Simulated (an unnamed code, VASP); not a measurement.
# YC3: VASP beside the unnamed code

Aim: how closely do two programs agree when they are given the same cell, functional and k mesh? The cell is generated by rule, not measured, and may not be a known phase. The cell is taken from a series of runs on this material, whose earlier steps may have relaxed, scaled, displaced or heated it; both programs get it as it stands.

Calculated with the unnamed code; plane waves, with VASP 6.6.1 beside it; PBEsol.

The structure was built from a prototype and need not be the compound's stable phase.

## Step 1: The starting structure

It takes space group Pm-3m (No. 221, cubic). The conventional cell has a = 3.493 Å, b = 3.493 Å, c = 3.493 Å, α = 90.00°, β = 90.00°, γ = 90.00°. Nearest to Y lie 12 C at 2.47 Å. C has 4 Y at 2.47 Å and 8 C at 2.47 Å nearest. Farther neighbours are not listed.

As a file:

```cif
data_structure
_symmetry_space_group_name_H-M 'P 1'
_symmetry_Int_Tables_number 1
_cell_length_a 3.4934
_cell_length_b 3.4934
_cell_length_c 3.4934
_cell_angle_alpha 90.000
_cell_angle_beta 90.000
_cell_angle_gamma 90.000
_cell_volume 42.63
loop_
_atom_site_label
_atom_site_type_symbol
_atom_site_fract_x
_atom_site_fract_y
_atom_site_fract_z
_atom_site_occupancy
Y1 Y 0.00000 0.00000 0.00000 1
C2 C 0.00000 0.50000 0.50000 1
C3 C 0.50000 0.00000 0.50000 1
C4 C 0.50000 0.50000 0.00000 1
```

## Step 2: unnamed code: zone-centre phonons, PBEsol

The unnamed code runs on its default PAW (the set named soft_2) files.

Second derivatives magnify differences that forces hide, and they need a tight electronic threshold.

input.yaml reads:

```yaml
crystal:
  lattice:
    - [3.4934150787, 0.0, 0.0]
    - [0.0, 3.4934150787, 0.0]
    - [0.0, 0.0, 3.4934150787]
  atoms:
    - { symbol: "Y", position: [0.0, 0.0, 0.0] }
    - { symbol: C, position: [0.0, 0.5, 0.5] }
    - { symbol: C, position: [0.5, 0.0, 0.5] }
    - { symbol: C, position: [0.5, 0.5, 0.0] }
kpoints:
  mp_grid: { grid: [10, 10, 10] }
hamiltonian:
  xc: pbesol
scf:
  occupations: { method: methfessel_paxton, width: 0.15 }
output:
  eigenvalues: true
phonons:
  method: dfpt
```

Run with:

```console
> dft run input.yaml --threads 8 --pin off --max-ram 14336MiB --backend cpu --events-out ev --progress --plain --runs-dir out
```

Numbers of over 12 decimals in the logs are rounded to 6 here.

The log of the run:

```text
zone centre: on kpoints.mp_grid the ground state, and the responses unless they are solved on pairs of k-points, stand on 216 of the mesh's 1000 k-points, reduced under 8 symmetry operations, with k and −k counted as one. Each operation leaves every solved displacement unchanged or reverses it
Engine: dft, x86_64-unknown-linux-gnu
Pseudopotentials: kind: paw
Pseudopotential: Y, paw, valence charge 11, recommended cutoff 420 eV (normal), Y.paw
Pseudopotential: C, paw, valence charge 4, recommended cutoff 420 eV (normal), C.paw
Functional definition: PBEsol
  exchange = pbesol_x
  correlation = pbesol_c
Crystal: 4 atoms, lattice volume = 42.633 Å³
Basis set: ecut = 420 eV, 847 PW (Γ), exchange–correlation on 48×48×48 points (8 copies of the dense FFT grid, shifted against one another)
Bands: 16, of which v1, the nominal top of the filled ones, is band 12 counted from 1 (11 counted from 0)
Symmetry: 48 space group operations
k-points: 216 of 1000 (irreducible under 8 space group operations)
Non-local potential: Y, projectors of the file, l = 0: 3, l = 1: 2, l = 2: 2, l = 3: 1
Non-local potential: C, projectors of the file, l = 0: 2, l = 1: 2, l = 2: 1
PAW form: soft (Blöchl's): semilocal exchange-correlation on the pseudo side does not see the compensation charge
PAW frozen core: Y, regenerated for the run's functional, and the local potential with it (the file was generated under x = pbe(κ = 0.804, μ = 0.219515), c = pbe(β = 0.066725))
PAW frozen core: C, regenerated for the run's functional, and the local potential with it (the file was generated under x = pbe(κ = 0.804, μ = 0.219515), c = pbe(β = 0.066725))
PAW one-centre angular grid: Y, 590 points (default); XC on 64 Gauss nodes
PAW one-centre angular grid: C, 110 points (default); XC on 64 Gauss nodes
Initial density: superposition of atomic densities (neutral atoms: chi_scale 0, normalization atom), corrected by the library's trained network
Initial wavefunctions: pseudopotential atomic-orbital guess
Functional: x = pbesol(κ = 0.804, μ = 0.123457), c = pbesol(β = 0.046)
SCF iter   1: F=—  HF=-4527.046334 eV  |F-HF|=—  |Δ(HF+E_count)|=         —  Δρ=7.05e-3  dr2=1.61e-2  ethr=1.77e-3  ⟨swp⟩=5.2  Hψ=15955  notcnv=0
preconditioner: auto → none  [insulator: Δε(μ)=0.099 eV  Ē_g=12.029 eV  σ=0.150 eV  W_gap=0.52  n_scr=6 (ndim 8)  ℏωp=26.1 eV  f_vac=0.000  D(μ)=1.20/eV (n_scr^D=6)  ε∞_Penn≈5.7]
SCF iter   2: F=—  HF=-4527.038823 eV  |F-HF|=—  |Δ(HF+E_count)|=   7.51e-3  S|Δr|=    0.00e0  Δρ=1.95e-3  dr2=1.08e-3  ethr=7.00e-5  ⟨swp⟩=2.6  Hψ=6983  notcnv=0
SCF iter   3: F=—  HF=-4527.038581 eV  |F-HF|=—  |Δ(HF+E_count)|=   2.43e-4  S|Δr|=    0.00e0  Δρ=4.01e-4  dr2=4.23e-5  ethr=4.72e-6  ⟨swp⟩=2.3  Hψ=4863  notcnv=0
SCF iter   4: F=—  HF=-4527.038585 eV  |F-HF|=—  |Δ(HF+E_count)|=   4.58e-6  S|Δr|=    0.00e0  Δρ=1.47e-4  dr2=2.59e-6  ethr=1.84e-7  ⟨swp⟩=2.1  Hψ=4928  notcnv=0
SCF iter   5: F=—  HF=-4527.038589 eV  |F-HF|=—  |Δ(HF+E_count)|=   3.38e-6  S|Δr|=    0.00e0  Δρ=1.60e-5  dr2=9.51e-8  ethr=1.13e-8  ⟨swp⟩=2.7  Hψ=6312  notcnv=0
SCF iter   6: F=—  HF=-4527.038589 eV  |F-HF|=—  |Δ(HF+E_count)|=   4.04e-8  S|Δr|=    0.00e0  Δρ=4.64e-6  dr2=3.90e-9  ethr=4.13e-10  ⟨swp⟩=2.1  Hψ=5838  notcnv=0
SCF iter   7: F=—  HF=-4527.038589 eV  |F-HF|=—  |Δ(HF+E_count)|=   1.35e-9  S|Δr|=    0.00e0  Δρ=5.32e-7  dr2=9.11e-11  ethr=1.70e-11  ⟨swp⟩=2.0  Hψ=5860  notcnv=0
SCF iter   8: F=-4527.038589 eV  HF=-4527.038589 eV  |F-HF|=9.09e-13  |Δ(HF+E_count)|=  1.82e-11  S|Δr|=    0.00e0  Δρ=5.60e-8  dr2=9.13e-13  ethr=1.00e-12  ⟨swp⟩=5.6  Hψ=14095  notcnv=0
SCF 1 converged in 8 iterations: F = -4527.038589 eV  dr2 = 9.13e-13
  greatest PAW one-centre occupation: 0.993 electrons in one spin orbital (limit 2), on the Y atom at site 0 (counted from 0), in its partial waves of l = 0
DFPT response loops at Γ: preconditioner auto → Kerker (q_TF=auto, 2.462 Å⁻¹) (partly filled bands, converged f_vac=0.000); β = 1.00, the filter's whole step (`scf.mixing.beta` (0.50) is not read by the response loops under this deck's `scf.mixing.preconditioner`; to damp them name `kerker` or `kerker_dos`, under which they read `scf.mixing.beta`, and type it under 1.00, their step now; both keys bind the ground state too); Broyden in place of MSR1
SCF converged after 8 iterations
Stability not checked: this state was not tested for a lower state beside it, because cold or Methfessel-Paxton smearing, or corrected tetrahedra, fill the levels in a way that the test cannot read (fill_not_monotonic; see scf.lower_state_search)
Free energy (F): -4527.038589 eV
Harris-Foulkes:  -4527.038589 eV  (|F-HF|=9.09e-13)
Internal energy: -4527.041685 eV  (E = F + TS)
E sigma→0 (E₀):  -4527.039363 eV
Entropy (-TS):   0.003096 eV (0.774 meV/atom)
Fermi energy:    11.665295 eV
--- Per-component energies (eV) ---
  E_band       = -15.828367
  E_kinetic    = 548.342558
  E_local      = -589.548515  (includes V_loc(G=0)·N_el)
  E_nonlocal   = 135.624951
  E_hartree    = 165.593683
  E_xc         = -311.977070
  E_vxc        = -372.459154  (∫ρ·V_xc dr)
  E_paw        = -3054.846313  (= ΣΔE_a)
  E_vpaw       = -68.975602  (= ΣTr[D̂ρ^β])
  E_aug_tail   = 0.000010  (compensation charges beyond the density's cutoff)
  E_ewald      = -1420.443062
  E_core_change = 0.212074  (= ΣΔE_core)
  E_smearing   = 0.003096  (= −TS)
  E_closure    = -0.000000  (closes the sum)
  Σ components = -4527.038589   (vs F -4527.038589, Δ=0.00e0)
--- Band table (eV; the first three rows and the last of 216) ---
  k-point 0: bands = [... 8 lower, 8.5877, 8.5877, 12.5263, 12.5263, 12.5263, 16.0134, 16.0134, 16.0134]
  k-point 1: bands = [... 8 lower, 8.5536, 8.7792, 11.9845, 12.2587, 12.2587, 15.7425, 15.8739, 15.8739]
  k-point 2: bands = [... 8 lower, 8.4370, 9.3371, 10.9354, 11.8157, 11.8157, 15.2127, 15.5059, 15.5059]
  k-point 215: bands = [... 8 lower, 8.7519, 8.7519, 8.7519, 15.4956, 15.4956, 15.4956, 16.2234, 16.2234]
--- Phonons (Γ-DFPT): 3 representative perturbations + reference, on 216 of 1000 k-points (Σ response iterations 9) ---
  k mesh reduced under 8 symmetry operations, with k and −k counted as one. Each operation leaves every solved displacement unchanged or reverses it
  ASR residual: 7.597e-5 → 0.000e0 eV/Å²; symmetrization residual: 2.232e-6 eV/Å²
  ASR residual per site (eV/Å²): 7.60e-5 6.46e-6 6.46e-6 6.46e-6
  Γ frequencies (cm⁻¹): -517.49 -517.49 -517.49 0.00 0.00 0.00 386.91 386.91 386.91 448.27 448.27 448.27
  non-analytic LO–TO correction: not included (Born effective charges unavailable; polar crystals: no LO–TO splitting at Γ)
```

Elapsed: 4.3 s, on 8 threads of Intel Xeon 6975P-C (Granite Rapids), shared host; peak memory 0.83 GiB.

In the SCF lines HF is the Harris–Foulkes energy and dr2 the Hartree energy of the density residual, in eV; the loop may stop once dr2 is under the threshold and the program's other checks hold. Hψ counts applications of the Hamiltonian.

(Continued in part 2 of 2.)

[Lines on the potential files, build, host, timing and source positions are cut from VASP's logs without a mark.]

[Logs are printed without paths, hosts, clocks, repeated set-up lines and the standing remarks that a program may print on its own settings, such as how far it seeks lower states.]

[Hosts, paths, dates, database ids (printed as entryN), source tags and the programs' standing remarks are cut or masked in the printed files.]

[VASP runs that did not converge can be left out without a line of their own.]
